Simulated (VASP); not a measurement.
# CsB3H3 (P1) in VASP: single point with r2SCAN

Aim: the single point of CsB3H3 with r2SCAN.

Everything below comes from runs of VASP 6.6.1. Logs are shortened: lines on timing, memory, paths and dates and some standing lists are left out, and cuts for length are marked.

## 1. The structure

The typed cell holds 14 atoms: a = 6.711 Å, b = 6.702 Å, c = 6.785 Å, α = 60.68°, β = 59.11°, γ = 60.75°.

The cell was built by a generator and needn't be a form met in nature.

## 2. Single point, r2SCAN

POSCAR

```
CsB3H3
1.0
    0.0164653400      4.8182066400      4.6718931400
    4.7544863400     -0.0353937700      4.7237522500
    4.7395937500      4.8551731600     -0.0205001600
Cs H B
2 6 6
Direct
    0.2527130000      0.2459050000      0.2536860000
    0.7477700000      0.7466560000      0.7500880000
    0.7607960000      0.2510120000      0.2388440000
    0.2364820000      0.7532440000      0.2496870000
    0.2477290000      0.7578570000      0.7533200000
    0.7573370000      0.2396400000      0.7559440000
    0.2542610000      0.2387660000      0.7479580000
    0.7548570000      0.7602430000      0.2499510000
    0.8719240000      0.1271500000      0.1255300000
    0.1315000000      0.8644580000      0.1215200000
    0.1329920000      0.8732990000      0.8703560000
    0.8726880000      0.1211890000      0.8679480000
    0.1220440000      0.1270250000      0.8770560000
    0.8738210000      0.8717600000      0.1357270000
```

INCAR.step1

```
SYSTEM = CsB3H3
  PREC = Accurate
  ENCUT = 520
  ISMEAR = -1
  SIGMA = 0.0202
  LREAL = .False.
  LASPH = .True.
  NELM = 100
  NBANDS = 34
  GGA = PE
  ALGO = Normal
  EDIFF = 1E-4
  LWAVE = .True.
  LCHARG = .False.
```

INCAR.step2

```
SYSTEM = CsB3H3
  PREC = Accurate
  ENCUT = 520
  EDIFF = 1E-6
  ISMEAR = -1
  SIGMA = 0.0202
  LREAL = .False.
  LASPH = .True.
  NELM = 100
  ALGO = Normal
  ISIF = 2
  LWAVE = .False.
  LCHARG = .True.
  METAGGA = R2SCAN
  LMIXTAU = .True.
  LELF = .True.
  LVHAR = .True.
  NBANDS = 34
  ISTART = 1
```

KPOINTS

```
Automatic mesh
0
Gamma
  4 3 3
  0 0.5 0.5
```

Potentials or basis: VASP PAW PBE potentials, release 64 (Cs_sv, H, B).

On the command line:

```sh
> cat potpaw_PBE.64/Cs_sv/POTCAR potpaw_PBE.64/H/POTCAR potpaw_PBE.64/B/POTCAR > POTCAR
> cp INCAR.step1 INCAR
> mpirun -np 1 vasp_std > vasp.out
> cp INCAR.step2 INCAR
> mpirun -np 1 vasp_std > vasp.out
```

OUTCAR:

```text
SYSTEM = CsB3H3
   PREC = Accurate
   ENCUT = 520
   EDIFF = 1E-6
   ISMEAR = -1
   LREAL = .False.
   LASPH = .True.
   NELM = 100
   ISIF = 2
   METAGGA = R2SCAN
   ISTART = 1

 ion  position               nearest neighbor table
   1  0.253  0.246  0.254-
   2  0.748  0.747  0.750-
   3  0.761  0.251  0.239-   9 1.13
   4  0.236  0.753  0.250-  10 1.14
   5  0.248  0.758  0.753-  11 1.10
   6  0.757  0.240  0.756-  12 1.10
   7  0.254  0.239  0.748-  13 1.15
   8  0.755  0.760  0.250-  14 1.09
   9  0.872  0.127  0.126-   3 1.13  13 1.66  14 1.67  12 1.76  10 1.77
  10  0.132  0.864  0.122-   4 1.14  14 1.66  11 1.67  13 1.73   9 1.77
  11  0.133  0.873  0.870-   5 1.10  10 1.67  13 1.69  12 1.73  14 1.75
  12  0.873  0.121  0.868-   6 1.10  13 1.73  11 1.73   9 1.76  14 1.77
  13  0.122  0.127  0.877-   7 1.15   9 1.66  11 1.69  12 1.73  10 1.73
  14  0.874  0.872  0.136-   8 1.09  10 1.66   9 1.67  11 1.75  12 1.77

  LATTYP: Found a triclinic cell.
 ALAT       =     6.7022554708
 B/A-ratio  =     1.4049711822
 C/A-ratio  =     2.2416162627
 COS(alpha) =     0.0013899186
 COS(beta)  =     0.6700992769
 COS(gamma) =     0.7071785855

  Lattice vectors:

 A1 = (  -4.7544863400,   0.0353937700,  -4.7237522500)
 A2 = (  -0.0313579300,   0.0723602900,  -9.4161455500)
 A3 = ( -14.2172085000,  -4.8567459100,  -0.0108587900)

Analysis of symmetry for initial positions (statically):
=====================================================================
 Subroutine PRICEL returns:
 Original cell was already a primitive cell.

 Routine SETGRP: Setting up the symmetry group for a
 triclinic supercell.

 Subroutine GETGRP returns: Found  1 space group operations
 (whereof  1 operations were pure point group operations)
 out of a pool of  2 trial point group operations.

The static configuration has the point symmetry C_1 .

Analysis of symmetry for dynamics (positions and initial velocities):
=====================================================================
 Subroutine PRICEL returns:
 Original cell was already a primitive cell.

 Routine SETGRP: Setting up the symmetry group for a
 triclinic supercell.

 Subroutine GETGRP returns: Found  1 space group operations
[... 131 lines left out ...]
   PSTRESS=    0.0 pullay stress
   NELECT =      42.0000    total number of electrons
   NUPDOWN=      -1.0000    fix difference up-down
   EMIN   =  10.00;   EMAX   =-10.00  energy-range for DOS
   EFERMI =   0.00;   METHOD = LEGACY
   ISMEAR =    -1;   SIGMA  =   0.02  broadening in eV -4-tet -1-fermi 0-gaus
   EFERMI_NEDOS =   21; number of points for ismear=-14 and -15
   IALGO  =     38    algorithm
   IMIX   =      4    mixing-type and parameters
     AMIX     =   0.40;   BMIX     =  1.00
     AMIX_MAG =   1.60;   BMIX_MAG =  1.00
  volume/ion in A,a.u.               =      15.47       104.40
  Fermi-wavevector in a.u.,A,eV,Ry     =   0.947565  1.790638 12.216388  0.897879
  Thomas-Fermi vector in A             =   2.075670
   LORBIT       =      0    0 simple, 1 ext, 2 COOP (PROOUT), +10 PAW based schemes
   METAGGA = R2SCAN    functional components
   LHFCALC =     F    Hartree Fock is set to
   AEXX    =    0.0000 exact exchange contribution
   IVDW    =     0    specifies the selected vdW correction
   LEPSILON=     F    determine dielectric tensor
   LRPA    =     F    only Hartree local field effects (RPA)
 non-spin polarized calculation
  energy-cutoff  :      520.00
  volume of cell :      216.59
 maximum number of plane-waves:      5852
 NGX is ok and might be reduce to    50
   NGX = 25   NGY = 25   NGZ = 25

 number of electron      42.0000001 magnetization

 Free energy of the ion-electron system (eV)
  ---------------------------------------------------
  ext. energy  EPLUGINS =         0.00000000
  ---------------------------------------------------
  free energy    TOTEN  =      -119.12648141 eV

  energy without entropy =     -119.12648141  energy(sigma->0) =     -119.12648141

 E-fermi :  -0.3893     XC(G=0):  -8.0045

 val. band max:       -0.8227935856   @ k =  -0.0000   0.1667   0.1667
 cond. band min:       3.5407088674   @ k =  -0.0000   0.5000   0.5000
 fundamental gap:      4.3635024529
 Fermi energy:        -0.3893039214

 k-point     1 :      -0.0000    0.1667    0.1667
  band No.  band energies     occupation
      1     -21.7816      2.00000
      2     -21.7426      2.00000
      3     -13.9037      2.00000
      4      -8.6610      2.00000
      5      -8.5495      2.00000
      6      -8.4076      2.00000
[... 673 lines left out ...]
     32       7.1880      0.00000
     33       7.2155      0.00000
 [bands above 33 left out]

------------------------ aborting loop because EDIFF is reached ----------------------------------------

  FORCE on cell =-STRESS in cart. coord.  units (eV):
  Direction    XX          YY          ZZ          XY          YZ          ZX
  --------------------------------------------------------------------------------------
  -------------------------------------------------------------------------------------
  Total        7.4325948      3.2960771      9.0572147      0.6076631      1.4658807      0.3988649
  in kB       54.9799222     24.3815340     66.9974583      4.4949669     10.8433200      2.9504585
  external PRESSURE =      48.7863048 kB  Pullay stress =       0.0000000 kB

 VOLUME and BASIS-vectors are now :
 -----------------------------------------------------------------------------
  energy-cutoff  :      520.00
  volume of cell :      216.59
      direct lattice vectors                 reciprocal lattice vectors
     0.016465340  4.818206640  4.671893140    -0.105884204  0.103816858  0.107350988
     4.754486340 -0.035393770  4.723752250     0.105181113 -0.102233615  0.105064655
     4.739593750  4.855173160 -0.020500160     0.105844779  0.102194191 -0.105767723

 POSITION                                       TOTAL-FORCE (eV/Angst)
 -----------------------------------------------------------------------------------
      2.37568      2.44061      2.33704        -0.003299     -0.055404     -0.013860
      7.11739      7.21829      7.00514        -0.021948      0.052871      0.038777
      2.33798      4.81642      4.73518         2.148579      0.040173     -0.052048
      4.76860      2.32503      4.65784        -0.044888      1.793962      0.120545
      7.17773      4.82429      4.72185        -2.960473      0.010148     -0.014313
      4.73470      7.31076      4.65470        -0.030603     -2.763866     -0.033202
      4.68441      4.84810      2.30042         0.103343      0.012427      1.478453
      4.81166      4.82370      7.11269        -0.024645      0.013993     -3.621141
      1.21385      4.80608      4.67159        -1.533069     -0.022250      0.088713
      4.68817      1.19300      4.69535         0.858783     -1.536313      0.554464
      8.27941      4.83560      4.72873         2.055762     -0.580408     -0.624963
      4.70428      8.41454      4.63178         0.287946      4.028801     -0.235785
      4.76284      4.84180      1.15223        -0.336717      0.135173     -0.008658
      4.80245      4.83837      8.19759        -0.498772     -1.129308      2.323018
 -----------------------------------------------------------------------------------
    total drift:                               -0.000970      0.000694     -0.002080

  FREE ENERGIE OF THE ION-ELECTRON SYSTEM (eV)
  ---------------------------------------------------
  free  energy   TOTEN  =      -119.1264814085 eV

  energy  without entropy=     -119.1264814085  energy(sigma->0) =     -119.12648141
```

OSZICAR.step1:

```text
N       E                     dE             d eps       ncg     rms          rms(c)
DAV:   1     0.185478156097E+03    0.18548E+03   -0.17031E+04  1292   0.102E+03
DAV:   2    -0.605207943581E+02   -0.24600E+03   -0.23813E+03  1646   0.194E+02
DAV:   3    -0.789045622118E+02   -0.18384E+02   -0.18322E+02  1712   0.551E+01
DAV:   4    -0.791077188427E+02   -0.20316E+00   -0.20303E+00  1704   0.653E+00
DAV:   5    -0.791100514232E+02   -0.23326E-02   -0.23321E-02  1752   0.689E-01    0.138E+01
DAV:   6    -0.682977474031E+02    0.10812E+02   -0.97480E+00  1486   0.179E+01    0.734E+00
DAV:   7    -0.657480539142E+02    0.25497E+01   -0.15459E+01  1740   0.169E+01    0.249E+00
DAV:   8    -0.659615640473E+02   -0.21351E+00   -0.40645E+00  1602   0.855E+00    0.167E+00
DAV:   9    -0.657547492971E+02    0.20681E+00   -0.58883E-01  1734   0.345E+00    0.513E-01
DAV:  10    -0.657561351147E+02   -0.13858E-02   -0.10079E-01  1700   0.113E+00    0.321E-01
DAV:  11    -0.657572817252E+02   -0.11466E-02   -0.97012E-03  1478   0.464E-01    0.106E-01
DAV:  12    -0.657569507469E+02    0.33098E-03   -0.13344E-03  1808   0.155E-01    0.397E-02
DAV:  13    -0.657570979225E+02   -0.14718E-03   -0.29335E-04  1382   0.837E-02    0.944E-03
DAV:  14    -0.657571038120E+02   -0.58895E-05   -0.41521E-05  1130   0.291E-02
   1 F= -.65757104E+02 E0= -.65757104E+02  d E =-.126778E-10
```

Run time: 9 min. Hardware: 1 thread of Intel Xeon Platinum 8488C (Sapphire Rapids), shared host; peak memory 0.4 GiB.

What came out:

| Property | Result |
| --- | --- |
| Free energy | -119.1265 eV |
| Pressure | 4.9 GPa |
| Largest force | 4.046 eV/Å |
| Band gap on the k mesh | 4.36 eV, indirect (least direct gap 4.48 eV) |

Forces on the atoms (eV/Å):
```
Cs  -0.003 -0.055 -0.014
Cs  -0.022  0.053  0.039
H    2.149  0.040 -0.052
H   -0.045  1.794  0.121
H   -2.960  0.010 -0.014
H   -0.031 -2.764 -0.033
H    0.103  0.012  1.478
H   -0.025  0.014 -3.621
B   -1.533 -0.022  0.089
B    0.859 -1.536  0.554
B    2.056 -0.580 -0.625
B    0.288  4.029 -0.236
B   -0.337  0.135 -0.009
B   -0.499 -1.129  2.323
```

Caveat: the PAW data sets were made with another functional, which shifts forces and pressure a little; spin-orbit coupling is left out, which moves the levels of the heavy elements. A k mesh can miss the band edges.
